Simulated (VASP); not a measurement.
A cell of Tb (hcp) near equilibrium:

```xyz
2
Lattice="1.8217 -3.1553 0.0000 1.8217 3.1553 0.0000 0.0000 0.0000 5.6470" Properties=species:S:1:pos:R:3 pbc="T T T"
Tb     1.8217     1.0518     1.4117
Tb     1.8217    -1.0518     4.2352
```

The numbers are results of PBE GGA, VASP's PBE PAW potentials (set 64) (plane waves; VASP), not measurements.

The 4f electrons are frozen in the core of the lanthanide potential, so the 4f levels and their magnetism are missing.

| run | ΔE (meV/atom) | σxx | σyy | σzz | largest shear component, with its sign (GPa) | largest force (eV/Å) |
|---|---|---|---|---|---|---|
| as it is | 0.0 | 0.05 | 0.05 | 0.02 | 0.00 | 0.000 |
| after one change | 5.0 | -0.04 | -0.04 | 0.20 | 0.00 | 0.263 |
Stress is in GPa, positive when the cell is compressed.

**Question.** Which change was made?
(A) biaxial strain of +2.0 % in the xz plane
(B) atom 2 (Tb) moved by -0.075 Å along z
(C) isotropic strain of -2.0 %
(D) uniaxial strain of -1.0 % along y

**Answer.** B, atom 2 (Tb) moved by -0.075 Å along z

The crystal is elemental Tb in the hcp structure.
